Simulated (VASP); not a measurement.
A run of VASP 6.6.1 is set up as follows.

Contents of POSCAR:

```
Li2EuIr2
1.0
    0.0000000000      3.9250472300      0.0000000000
    3.9250472300      0.0000000000      0.0000000000
    1.9625231200      1.9625231200     -4.8692161400
Eu Li Ir
1 2 2
Direct
    0.0000000000      0.0000000000      0.0000000000
    0.3739000000      0.3739000000      0.2522000000
    0.6261000000      0.6261000000      0.7478000000
    0.7500000000      0.2500000000      0.5000000000
    0.2500000000      0.7500000000      0.5000000000
```

INCAR.step1

```
SYSTEM = Li2EuIr2
  PREC = Accurate
  ENCUT = 520
  ISMEAR = -5
  SIGMA = 0.1
  LREAL = .FALSE.
  LASPH = .TRUE.
  NELM = 100
  LMAXMIX = 6
  NBANDS = 28
  GGA = PE
  ALGO = Normal
  EDIFF = 1E-4
  LWAVE = .TRUE.
  LCHARG = .FALSE.
```

File INCAR.step2:

```
SYSTEM = Li2EuIr2
  PREC = Accurate
  ENCUT = 520
  EDIFF = 1E-6
  ISMEAR = -1
  SIGMA = 0.1
  LREAL = .FALSE.
  LASPH = .TRUE.
  NELM = 100
  ALGO = Normal
  ISIF = 2
  LWAVE = .FALSE.
  LCHARG = .FALSE.
  LMAXMIX = 6
  METAGGA = R2SCAN
  LMIXTAU = .TRUE.
  LORBIT = 11
  NBANDS = 28
  ISTART = 1
```

KPOINTS

```
regular mesh
0
G
  6 6 6
  0 0 0
```

Potentials or basis: VASP PAW PBE potentials, release 64 (Eu, Li_sv, Ir).

Launch:

```bash
$ cat potpaw_PBE.64/Eu/POTCAR potpaw_PBE.64/Li_sv/POTCAR potpaw_PBE.64/Ir/POTCAR > POTCAR
$ cp INCAR.step1 INCAR
$ mpirun -np 1 vasp_std > vasp.out
$ cp INCAR.step2 INCAR
$ mpirun -np 1 vasp_std > vasp.out
```

**Question.** Estimate the largest force.

**Answer.** 0.820 eV/Å.

**Question.** What does it give for the band gap on the k mesh?

**Answer.** None (metal or under the smearing width).

Forces on the atoms (eV/Å):
```
Eu   0.000  0.000  0.000
Li   0.000  0.000  0.820
Li   0.000  0.000 -0.820
Ir   0.000  0.000  0.000
Ir   0.000  0.000  0.000
```

Caveat: the PAW data sets were made with another functional, which shifts forces and pressure a little; without U or exact exchange the f levels are misplaced, which can close gaps and shift moments and volumes. Spin polarisation is off, so any magnetic state and its effect on volume and gap are missing.

Time and hardware: the r2SCAN single point behind this (5 atoms in its input) took 11 min (wall time) on one MPI rank of Intel Xeon Platinum 8375C (Ice Lake). The host was shared, so the time is rough.
